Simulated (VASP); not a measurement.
# VAgO3 (strained cubic perovskite): one PBE single-point calculation in two programs

```
CELL_PARAMETERS angstrom
3.75105 0.00000 0.00000
0.00000 3.75105 0.00000
0.00000 0.00000 3.86358
ATOMIC_POSITIONS crystal
Ag 0.00000 0.00000 0.00000
V 0.50000 0.50000 0.50000
O 0.50000 0.50000 0.00000
O 0.50000 0.00000 0.50000
O 0.00000 0.50000 0.50000
```

The two codes use different PAW datasets and cutoffs. VASP's cell holds 42 valence electrons and the unnamed code's 50. The unnamed code's stress includes a Pulay correction; VASP's doesn't.

Cutoffs: 520 eV in VASP, 420 eV in the unnamed code. k meshes: 8×8×8 and 8×8×8.

```tsv
	VASP	unnamed code
gap between bands v and c	-0.10 eV (bands overlap: a metal)	-0.10 eV (bands overlap: a metal)
least direct gap	0.01 eV	0.02 eV
pressure	0.9 GPa	0.4 GPa
```

Band v is the last that the valence electrons fill when counted band by band, and c is the next. Levels in eV from the top of v, the unnamed code:

| point | v−1 | v | c | c+1 |
| --- | --- | --- | --- | --- |
| Γ | -1.20 | -1.19 | 0.07 | 0.10 |
| X | -0.19 | -0.09 | 0.02 | 1.94 |
| M | -0.78 | -0.05 | 2.07 | 2.07 |
| R | -0.49 | -0.42 | 2.22 | 2.22 |

VASP:

```tsv
point	v−1	v	c	c+1
Γ	-1.20	-1.19	0.06	0.09
X	-0.19	-0.09	0.02	1.93
M	-0.78	-0.04	2.07	2.07
R	-0.48	-0.41	2.22	2.22
```

Run time: the PBE single point behind this (5 atoms in its input) needed 2.1 min on one MPI rank of Intel Xeon Platinum 8488C. The command was `mpirun -np 1 vasp_std`. The host was shared with other jobs, which can slow a run.
